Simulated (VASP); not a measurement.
A 71-atom supercell of GaN (wurtzite) holds Ga vacancy in charge state -1. It is relaxed twice: without spin polarization (moment 0, with levels partly filled through the smearing), and spin-polarized with the total moment held at 2 μB. An open-shell state of zero total moment isn't tried. Level of theory: PBE GGA, VASP's PBE PAW potentials (set 64) (plane waves; VASP). Settings: PREC = Normal, LREAL = Auto, ISYM = 0, NELECT = 286.0, EDIFF = 1E-5, 400 eV cut-off, 1×1×1 Γ-centred mesh, Gaussian smearing of 0.050 eV, potentials Ga N.

The cell is charged, with a uniform compensating background. The supercell is sampled at Γ alone, which is coarse: total energies, pressure and levels can be off, energies of defects by several tenths of an eV.

Task: Which of these two states lies lower, and by how much?

Result: The state with 2 μB lies lower than the one without spin polarization, by 0.46 eV.

The cell is a supercell with a defect, built from GaN (wurtzite).
